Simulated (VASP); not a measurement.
Computed with PBE GGA, VASP's PBE PAW potentials (set 64) (plane waves; VASP).

A VASP calculation is set up with these files.

File KPOINTS:
```
Automatic mesh
0
Gamma
5 5 7
0 0 0
```

**POSCAR**
```
VO2
1
    4.5603850000     0.0000000000     0.0000000000
    0.0000000000     4.5603850000     0.0000000000
    0.0000000000     0.0000000000     3.0803750000
V O
2 4
Direct
  0.0000000000   0.0000000000   0.0000000000
  0.5000000000   0.5000000000   0.5000000000
  0.2996400000   0.2996400000   0.0000000000
  0.7003600000   0.7003600000   0.0000000000
  0.2003600000   0.7996400000   0.5000000000
  0.7996400000   0.2003600000   0.5000000000
```

INCAR:
```
! general
SYSTEM  = VO2
PREC    = Accurate
ENCUT   = 400
LREAL   = .FALSE.
LASPH   = .TRUE.

! electronic loop
EDIFF   = 1E-6
NELM    = 100
ALGO    = Normal
LMAXMIX = 4

! smearing
ISMEAR  = -1
SIGMA   = 0.1

! functional
GGA     = PE

! spin
ISPIN   = 2

! ions
ISIF    = 2

! output
LWAVE   = .FALSE.
LCHARG  = .FALSE.
LORBIT  = 11
```

POTCAR, in this order: V_sv O (PBE.64 set). Program: vasp_std. The INCAR's line for the spin-polarised start is left out here.

Output

**OSZICAR**
```
       N       E                     dE             d eps       ncg     rms          rms(c)
DAV:   1     0.546127365823E+03    0.54613E+03   -0.24679E+04  3136   0.140E+03
DAV:   2    -0.195551950990E+02   -0.56568E+03   -0.54096E+03  3568   0.463E+02
DAV:   3    -0.679055114877E+02   -0.48350E+02   -0.47763E+02  3632   0.138E+02
DAV:   4    -0.688065769362E+02   -0.90107E+00   -0.89762E+00  3592   0.194E+01
DAV:   5    -0.688194984070E+02   -0.12921E-01   -0.12920E-01  3488   0.240E+00    0.419E+01
DAV:   6    -0.569401828994E+02    0.11879E+02   -0.12601E+02  3544   0.831E+01    0.310E+01
DAV:   7    -0.548933737213E+02    0.20468E+01   -0.90145E+01  3912   0.769E+01    0.198E+01
DAV:   8    -0.522660567671E+02    0.26273E+01   -0.54679E+00  3440   0.192E+01    0.847E+00
DAV:   9    -0.516775638879E+02    0.58849E+00   -0.26527E+00  3920   0.121E+01    0.215E+00
DAV:  10    -0.516740595770E+02    0.35043E-02   -0.16532E-01  3464   0.328E+00    0.133E+00
DAV:  11    -0.516709364560E+02    0.31231E-02   -0.33066E-02  3512   0.124E+00    0.478E-01
DAV:  12    -0.516706692353E+02    0.26722E-03   -0.69752E-03  3880   0.595E-01    0.206E-01
DAV:  13    -0.516709224774E+02   -0.25324E-03   -0.95653E-04  3912   0.206E-01    0.158E-01
DAV:  14    -0.516707999785E+02    0.12250E-03   -0.13749E-04  3824   0.121E-01    0.942E-02
DAV:  15    -0.516707484468E+02    0.51532E-04   -0.19259E-04  3728   0.131E-01    0.403E-02
DAV:  16    -0.516707441787E+02    0.42680E-05   -0.52448E-05  3872   0.683E-02    0.125E-02
DAV:  17    -0.516707439354E+02    0.24336E-06   -0.53132E-06  3400   0.185E-02
   1 F= -.51670744E+02 E0= -.51589348E+02  d E =-.162792E+00  mag=     1.9993
```

### OUTCAR
```
------------------------ aborting loop because EDIFF is reached ----------------------------------------
  FORCE on cell =-STRESS in cart. coord.  units (eV):
  Direction    XX          YY          ZZ          XY          YZ          ZX
  --------------------------------------------------------------------------------------
  Total       -6.5371320     -6.5371320    -12.5830962      0.0000000      0.0000000      0.0000000
  in kB     -163.4900135   -163.4900135   -314.6961942      0.0000000      0.0000000      0.0000000
  external PRESSURE =    -213.8920737 kB  Pullay stress =       0.0000000 kB
  volume of cell :       64.06
      direct lattice vectors                 reciprocal lattice vectors
     4.560385000  0.000000000  0.000000000     0.219279732  0.000000000  0.000000000
     0.000000000  4.560385000  0.000000000     0.000000000  0.219279732  0.000000000
     0.000000000  0.000000000  3.080375000     0.000000000  0.000000000  0.324635799
  FREE ENERGIE OF THE ION-ELECTRON SYSTEM (eV)
  ---------------------------------------------------
  free  energy   TOTEN  =       -51.6707439354 eV

  energy  without entropy=      -51.5079519478  energy(sigma->0) =      -51.58934794

 total charge

# of ion       s       p       d       tot
------------------------------------------
    1        2.255   6.275   2.791  11.321
    2        2.255   6.275   2.791  11.321
    3        1.595   3.448   0.000   5.043
    4        1.595   3.448   0.000   5.043
    5        1.595   3.448   0.000   5.043
    6        1.595   3.448   0.000   5.043
--------------------------------------------------
tot         10.889  26.344   5.581  42.814

 magnetization (x)

# of ion       s       p       d       tot
------------------------------------------
    1        0.014   0.011   1.073   1.098
    2        0.014   0.011   1.073   1.098
    3       -0.002  -0.073   0.000  -0.075
    4       -0.002  -0.073   0.000  -0.075
    5       -0.002  -0.073   0.000  -0.075
    6       -0.002  -0.073   0.000  -0.075
--------------------------------------------------
tot          0.020  -0.269   2.146   1.897
```
(Selected blocks of OUTCAR.)

At this cut-off the stress carries a Pulay error, which pulls relaxed volumes low. The run has a spin-polarised start. Other spin orders were not tried in this run.

The structure comes from a computed database's VO2 entry; how it stands against other phases isn't given here. The cell was not relaxed at this level.
